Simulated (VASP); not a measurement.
All values below come from PBEsol GGA, VASP's PBE PAW potentials (set 64) (plane waves; VASP).

VASP input:

### INCAR
```
SYSTEM = NbC
PREC = Accurate
ENCUT = 520
EDIFF = 1E-7
NELM = 100
ALGO = Normal
LREAL = .FALSE.
LASPH = .TRUE.
ISMEAR = 0
SIGMA = 0.05
GGA = PS
LMAXMIX = 4
LWAVE = .FALSE.
LCHARG = .FALSE.
LORBIT = 11
ICHARG = 11
```

KPOINTS:
```
k-points along high-symmetry lines
15
Line-mode
Reciprocal
  0.000000   0.000000   0.000000 ! GAMMA
  0.500000   0.000000   0.500000 ! X

  0.500000   0.000000   0.500000 ! X
  0.625000   0.250000   0.625000 ! U

  0.375000   0.375000   0.750000 ! K
  0.000000   0.000000   0.000000 ! GAMMA

  0.000000   0.000000   0.000000 ! GAMMA
  0.500000   0.500000   0.500000 ! L

  0.500000   0.500000   0.500000 ! L
  0.500000   0.250000   0.750000 ! W

  0.500000   0.250000   0.750000 ! W
  0.500000   0.000000   0.500000 ! X
```

POSCAR:
```
NbC
1
    0.0000000000     2.2236091534     2.2236091534
    2.2236091534     0.0000000000     2.2236091534
    2.2236091534     2.2236091534     0.0000000000
Nb C
1 1
Direct
  0.0000000000   0.0000000000   0.0000000000
  0.5000000000   0.5000000000   0.5000000000
```

POTCAR, in this order: Nb_sv C (PBE.64 set). Program: vasp_std. Read from the step before: CHGCAR.

Output

OSZICAR:
```
       N       E                     dE             d eps       ncg     rms          rms(c)
DAV:   1     0.152097868005E+03    0.15210E+03   -0.94006E+03  2160   0.142E+03
DAV:   2    -0.102789922135E+02   -0.16238E+03   -0.15614E+03  2448   0.496E+02
DAV:   3    -0.184299076777E+02   -0.81509E+01   -0.76539E+01  3176   0.900E+01
DAV:   4    -0.189827247069E+02   -0.55282E+00   -0.54782E+00  3344   0.217E+01
DAV:   5    -0.190037196578E+02   -0.20995E-01   -0.20792E-01  3236   0.345E+00
DAV:   6    -0.190045475575E+02   -0.82790E-03   -0.82655E-03  3348   0.507E-01
DAV:   7    -0.190045613837E+02   -0.13826E-04   -0.13826E-04  3044   0.555E-02
DAV:   8    -0.190045618647E+02   -0.48102E-06   -0.48182E-06  2868   0.816E-03
DAV:   9    -0.190045618888E+02   -0.24080E-07   -0.23654E-07  2040   0.164E-03
   1 F= -.19004562E+02 E0= -.19004044E+02  d E =-.103504E-02
```

File OUTCAR:
```
 val. band max:       12.0314904177   @ k =   0.1429   0.1429   0.1429

 cond. band min:      12.1052901922   @ k =   0.5000   0.1071   0.6071



 k-point     1 :       0.0000    0.0000    0.0000
  band No.  band energies     occupation
      1     -42.9254      2.00000
      2     -18.6495      2.00000
      3     -18.6495      2.00000
      4     -18.6495      2.00000
      5      -0.8243      2.00000
      6      11.3248      2.00000
      7      11.3248      2.00000
      8      11.3248      2.00000
      9      12.4688      0.00000
     10      12.4688      0.00000
     11      12.4689      0.00000
     12      13.0442      0.00000

 k-point     2 :       0.0357    0.0000    0.0357
  band No.  band energies     occupation
      1     -42.9234      2.00000
      2     -18.6607      2.00000
      3     -18.6533      2.00000
      4     -18.6533      2.00000
      5      -0.7794      2.00000
      6      11.2167      2.00000
      7      11.2167      2.00000
      8      11.2699      2.00000
      9      11.6526      2.00000
     10      12.6379      0.00000
     11      12.6379      0.00000
     12      13.0621      0.00000

 k-point     3 :       0.0714    0.0000    0.0714
  band No.  band energies     occupation
      1     -42.9178      2.00000
      2     -18.6938      2.00000
      3     -18.6648      2.00000
      4     -18.6648      2.00000
      5      -0.6483      2.00000
      6      10.6451      2.00000
      7      11.0045      2.00000
      8      11.0045      2.00000
      9      11.1128      2.00000
     10      13.0297      0.00000
     11      13.0297      0.00000
     12      13.1153      0.00000

 k-point     4 :       0.1071    0.0000    0.1071
  band No.  band energies     occupation
      1     -42.9087      2.00000
      2     -18.7465      2.00000
      3     -18.6833      2.00000
      4     -18.6833      2.00000
      5      -0.4417      2.00000
      6       9.6977      2.00000
      7      10.8019      2.00000
...
```

The density is held fixed in this step, so its total energy and stress have no physical meaning.

The structure was generated: NbC was put into the rock salt type (Fm-3m), which need not be its known phase. It was relaxed first, which changed the volume by -37 %. The electron count is odd and the run is not spin-polarised, which forces a metal.
